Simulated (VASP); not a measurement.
Here is the system:

```
Al16CO
1.0
    5.70744     0.00000     0.00000
    0.00000     5.70744     0.00000
    0.00000     0.00000    20.00445
Al C O
16 1 1
Direct
  0.25000   0.25000   0.34869
  0.75000   0.25000   0.34869
  0.25000   0.75000   0.34869
  0.75000   0.75000   0.34869
  0.00000   0.00000   0.44956
  0.50000   0.00000   0.44956
  0.00000   0.50000   0.44956
  0.50000   0.50000   0.44956
  0.25000   0.25000   0.55044
  0.75000   0.25000   0.55044
  0.25000   0.75000   0.55044
  0.75000   0.75000   0.55044
  0.00000   0.00000   0.65131
  0.50000   0.00000   0.65131
  0.00000   0.50000   0.65131
  0.50000   0.50000   0.65131
  0.25000   0.25000   0.71019
  0.25000   0.25000   0.76797
```

Level of theory: PBE GGA, VASP's PBE PAW potentials (set 64) (plane waves; VASP). Run with PREC = Normal, EDIFF = 1E-5, 400 eV cut-off, 5×5×1 Γ-centred mesh, first-order Methfessel-Paxton smearing of 0.10 eV, potentials Al C O.

Question: The ions are relaxed. Give the cell that the relaxation ends in.

Answer: 
```
Al16CO
1.0
    5.70744     0.00000     0.00000
    0.00000     5.70744     0.00000
    0.00000     0.00000    20.00445
Al C O
16 1 1
Direct
  0.25000   0.25000   0.34057
  0.75000   0.25000   0.34013
  0.25000   0.75000   0.34013
  0.75000   0.75000   0.34338
  0.00144   0.00144   0.44564
  0.49856   0.00144   0.44564
  0.00144   0.49856   0.44564
  0.49856   0.49856   0.44564
  0.25000   0.25000   0.55073
  0.75000   0.25000   0.55170
  0.25000   0.75000   0.55170
  0.75000   0.75000   0.54929
  0.99794   0.99794   0.65687
  0.50206   0.99794   0.65687
  0.99794   0.50206   0.65687
  0.50206   0.50206   0.65687
  0.25000   0.25000   0.72006
  0.25000   0.25000   0.78043
```

Question: How much energy does the relaxation gain?

Answer: The energy (σ→0) changes by -19.0 meV/atom, in 49 ionic steps.

The cell is a thin slab with vacuum, built from Al (fcc): (100) face, CO adsorbed.
